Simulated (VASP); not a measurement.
OSZICAR of a VASP run on RbVF3 (space group Pm-3m):

File OSZICAR:
```
       N       E                     dE             d eps       ncg     rms          rms(c)
DAV:   1     0.457594319344E+03    0.45759E+03   -0.25723E+04  1048   0.172E+03
DAV:   2    -0.403080439699E+02   -0.49790E+03   -0.49177E+03  1338   0.473E+02
DAV:   3    -0.663668099135E+02   -0.26059E+02   -0.25952E+02  1108   0.122E+02
DAV:   4    -0.671294998662E+02   -0.76269E+00   -0.73405E+00  1784   0.175E+01
DAV:   5    -0.671369889519E+02   -0.74891E-02   -0.55815E-02  1238   0.126E+00    0.171E+01
DAV:   6    -0.553751262729E+02    0.11762E+02   -0.18541E+01  1244   0.374E+01    0.851E+00
DAV:   7    -0.518113209428E+02    0.35638E+01   -0.23098E+00  1230   0.141E+01    0.532E+00
DAV:   8    -0.528105466353E+02   -0.99923E+00   -0.12888E+00  1176   0.100E+01    0.346E+00
DAV:   9    -0.525425786237E+02    0.26797E+00   -0.50960E-01  1070   0.670E+00    0.155E+00
DAV:  10    -0.527355682331E+02   -0.19299E+00   -0.11131E-01  1080   0.297E+00    0.591E-01
DAV:  11    -0.527349541150E+02    0.61412E-03   -0.92435E-03  1246   0.937E-01    0.199E-01
DAV:  12    -0.527404026486E+02   -0.54485E-02   -0.10204E-02  1062   0.894E-01    0.739E-02
DAV:  13    -0.527427010972E+02   -0.22984E-02   -0.17078E-03  1062   0.398E-01    0.415E-02
DAV:  14    -0.527427755225E+02   -0.74425E-04   -0.11196E-04  1246   0.953E-02    0.199E-02
DAV:  15    -0.527428023114E+02   -0.26789E-04   -0.25382E-05  1146   0.413E-02    0.102E-02
DAV:  16    -0.527428031036E+02   -0.79222E-06   -0.10296E-05  1170   0.314E-02    0.443E-03
DAV:  17    -0.527428023445E+02    0.75913E-06   -0.79276E-07   694   0.921E-03
   1 F= -.52742802E+02 E0= -.52742802E+02  d E =-.527428E+02  mag=     3.0000
       N       E                     dE             d eps       ncg     rms          rms(c)
DAV:   1    -0.529652487258E+02   -0.22245E+00   -0.53928E+00  1082   0.216E+01    0.364E+00
DAV:   2    -0.527638181268E+02    0.20143E+00   -0.65778E-01  1084   0.640E+00    0.126E+00
DAV:   3    -0.527417699073E+02    0.22048E-01   -0.10166E-01  1206   0.252E+00    0.434E-01
DAV:   4    -0.527500597452E+02   -0.82898E-02   -0.66237E-03  1390   0.783E-01    0.188E-01
DAV:   5    -0.527499321828E+02    0.12756E-03   -0.12083E-03  1288   0.292E-01    0.908E-02
DAV:   6    -0.527502722464E+02   -0.34006E-03   -0.23110E-04  1624   0.127E-01    0.341E-02
DAV:   7    -0.527503102720E+02   -0.38026E-04   -0.40367E-05  1174   0.566E-02    0.200E-02
DAV:   8    -0.527503497942E+02   -0.39522E-04   -0.14377E-05  1174   0.338E-02    0.775E-03
DAV:   9    -0.527503465558E+02    0.32384E-05   -0.82669E-07   766   0.831E-03    0.359E-03
DAV:  10    -0.527503472706E+02   -0.71485E-06   -0.24208E-07   584   0.441E-03
   2 F= -.52750347E+02 E0= -.52750347E+02  d E =-.754493E-02  mag=     3.0000
```

Question: Which electronic solver shows in the log?

Answer: It is blocked Davidson (ALGO = Normal, or the opening steps of other solvers). The INCAR had ALGO = Normal.

Question: How was spin treated?

Answer: Collinear spin (ISPIN = 2): the summary line carries one mag value, 3.00 μB in the cell.

Question: Can the final energy be trusted as converged?

Answer: The run converged. It stopped with EDIFF = 1E-6, NELM = 100, NSW = 60 and EDIFFG = -0.02 after 2 ionic steps (r2SCAN meta-GGA, plane waves, VASP's PBE PAW potentials (set 64)). Energy and stress use the plane-wave basis of the starting cell. The run has a spin-polarised start. Other spin orders were not tried in this run.

The structure comes from a computed database's RbVF3 entry (Pm-3m); how it stands against other phases isn't given here. This run relaxes it. Symmetry was kept, so distortions that lower it aren't found. The start is the result of an earlier pass.
